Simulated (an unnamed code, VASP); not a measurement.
# AgB: VASP beside the unnamed code, part 2 of 2

Wanted: the spread between two codes on one cell, functional and k mesh. The cell is generated by rule, not measured, and may not be a known phase. The cell is taken from a series of runs on this material, whose earlier steps may have relaxed, scaled, displaced or heated it; both programs get it as it stands.

VASP 6.6.1 and the unnamed code.

So far: Set-up; the unnamed code: relaxation of cell and atoms, PBEsol; VASP: relaxation of cell and atoms, PBEsol.

## Step 3: VASP: relaxation of cell and atoms, PBEsol (continued)

Level of this step: PBEsol; plane waves and PAW (B, Ag); invented cell (VASP).

Numbers of over 12 decimals in the logs are rounded to 6 here.

From OUTCAR (step 3):

```text
ion  position               nearest neighbor table
   1  0.875  0.617  0.242-   2 1.81   2 1.81   5 2.27   7 2.27   6 2.88   8 2.88   6 2.88   8 2.88

  LATTYP: Found a body centered tetragonal cell.
 ALAT       =     3.6120960000
 C/A-ratio  =     4.5722716118

 Subroutine GETGRP returns: Found  8 space group operations
 (whereof  4 operations were pure point group operations)

The static configuration has the point symmetry D_2 .
 The point group associated with its full space group is D_4 .

 Found    163 irreducible k-points:

   k-points           NKPTS =    163   k-points in BZ     NKDIM =    163   number of bands    NBANDS=     36

   dimension x,y,z NGX =    64 NGY =   64 NGZ =   64
   dimension x,y,z NGXF=   128 NGYF=  128 NGZF=  128

   ENCUT  =  500.0 eV  36.75 Ry    6.06 a.u.  15.76 15.76 15.76*2*pi/ulx,y,z

   NELECT =      56.0000    total number of electrons

 k-points in reciprocal lattice and weights: Automatic mesh
   0.00000000  0.00000000  0.00000000       0.001
   0.08333333  0.00000000 -0.00000000       0.005
   0.16666667  0.00000000  0.00000000       0.005
   0.25000000  0.00000000 -0.00000000       0.005
   0.33333333  0.00000000 -0.00000000       0.005
   0.41666667  0.00000000  0.00000000       0.005
   0.50000000  0.00000000 -0.00000000       0.002
   0.08333333  0.08333333 -0.00000000       0.005
   0.16666667  0.08333333 -0.00000000       0.009
[...]
-0.41666667 -0.41666667  0.41666667       0.001
   0.50000000  0.50000000  0.50000000       0.001

 average (electrostatic) potential at core
       1 -26.4885       2 -26.4885       3 -26.4885       4 -26.4885       5 -72.7864
       6 -72.7864       7 -72.7864       8 -72.7864

 E-fermi :   7.0949

 k-point     1 :       0.0000    0.0000    0.0000
  band No.  band energies     occupation
    ...
     24       4.5940      2.00000
     25       4.7444      2.00000
     26       4.7444      2.00000
     27       6.8116      2.02253
     28       6.8116      2.02253
     29       7.3916     -0.01714
     30       9.2910     -0.00000
     31       9.2910     -0.00000
     32      10.7447      0.00000
     33      11.5310      0.00000
    ...

 k-point     2 :       0.0833    0.0000   -0.0000
  band No.  band energies     occupation
    ...
     24       4.5706      2.00000
     25       4.6292      2.00000
     26       4.6870      2.00000
     27       6.4055      2.00000
     28       6.8768      2.05927
     29       7.6145     -0.00001
     30       9.3163     -0.00000
     31       9.5316     -0.00000
     32      10.5721      0.00000
     33      11.3474      0.00000
    ...

 k-point     3 :       0.1667    0.0000    0.0000
  band No.  band energies     occupation
    ...
     24       4.1151      2.00000
     25       4.4021      2.00000
     26       4.9235      2.00000
     27       5.6945      2.00000
     28       7.0602      1.37971
     29       7.9157     -0.00000
     30       9.4144     -0.00000
     31       9.6338     -0.00000
     32      10.0371     -0.00000
     33      10.7791      0.00000
    ...

  Total        0.0052820      0.0052820     -0.0132001      0.0000000      0.0000000      0.0000000
  in kB        0.0786587      0.0786587     -0.1965727      0.0000000      0.0000000      0.0000000
  external PRESSURE =      -0.0130851 kB  Pullay stress =       0.0000000 kB

  energy-cutoff  :      500.00
  volume of cell :      107.59
      direct lattice vectors                 reciprocal lattice vectors
    -1.804999762  1.804999762  8.255607647     0.000000000  0.277008347  0.060564894
     1.804999762 -1.804999762  8.255607647     0.277008347  0.000000000  0.060564894
     1.804999762  1.804999762 -8.255607647     0.277008347  0.277008347  0.000000000

 POSITION                                       TOTAL-FORCE (eV/Angst)
 -----------------------------------------------------------------------------------
     -0.02962      0.90250     10.31951        -0.000481      0.000000     -0.000000
      1.83462      0.90250      2.06390         0.000481      0.000000     -0.000000
      0.90250     -0.02962      6.19171         0.000000     -0.000481     -0.000000
      0.90250      1.83462     -2.06390         0.000000      0.000481     -0.000000
      0.90493      0.90493      8.25561        -0.000224     -0.000224      0.000000
      0.90007      0.90007      0.00000         0.000224      0.000224     -0.000000
     -0.90007      2.70507      4.12780        -0.000224      0.000224     -0.000000
      0.90007      0.90493      4.12780         0.000224     -0.000224     -0.000000
 -----------------------------------------------------------------------------------
    total drift:                                0.000003     -0.000005     -0.000377

  FREE ENERGIE OF THE ION-ELECTRON SYSTEM (eV)
  ---------------------------------------------------
  free  energy   TOTEN  =       -33.9655944925 eV

  energy  without entropy=      -33.9658055919  energy(sigma->0) =      -33.96566486

 reached required accuracy - stopping structural energy minimisation

 total charge
# of ion       s       p       d       tot
------------------------------------------
    1        0.664   0.994   0.000   1.658
    2        0.664   0.994   0.000   1.658
    3        0.664   0.994   0.000   1.658
    4        0.664   0.994   0.000   1.658
    5        0.468   0.425   9.174  10.067
    6        0.468   0.425   9.174  10.067
    7        0.468   0.425   9.174  10.067
    8        0.468   0.425   9.174  10.067
--------------------------------------------------
tot          4.527   5.676  36.696  46.899

[... 3 further parts left out ...]
```

## Step 4: Differences

Known differences besides the potentials themselves: the data sets hold 88 valence electrons in the unnamed code (on its default PAW (the set named soft_2) files) and 56 in VASP; the cutoff is 420 eV in the unnamed code and 500 eV in VASP; the unnamed code makes its cores anew for this functional, VASP keeps those of its PBE data sets; the unnamed code adds a Pulay correction to the stress that steers its cell, VASP none. Total energies have different zeros and are not compared.

The two programs side by side:

| quantity | unnamed code | VASP | difference |
| --- | --- | --- | --- |
| volume (Å³) | 107.72 | 107.59 | +0.12 % |
| edge a after relaxation, in the typed setting (Å) | 8.640 | 8.641 | -0.01 % |

## Step 5: Summary of results

```json
{
 "difference in volume (relaxation of cell and atoms, PBEsol)": "0.12 %"
}
```

The difference in volume is 0.12 % (relaxation of cell and atoms, PBEsol), within the 1.2 % picked in this series as the mark of a large difference, as far as the stopping tolerances let one tell. The data sets hold unlike numbers of valence electrons (88 in the unnamed code and 56 in VASP), so part of the differences may come from the potentials. Such differences can come from data sets, numerical settings and the points named under the comparisons, not from the functional's error against experiment.

[Lines on the potential files, build, host, timing and source positions are cut from VASP's logs without a mark.]

[Logs are printed without paths, hosts, clocks, repeated set-up lines and the standing remarks that a program may print on its own settings, such as how far it seeks lower states.]

[Hosts, paths, dates, database ids (printed as entryN), source tags and the programs' standing remarks are cut or masked in the printed files.]

[VASP runs that did not converge can be left out without a line of their own.]
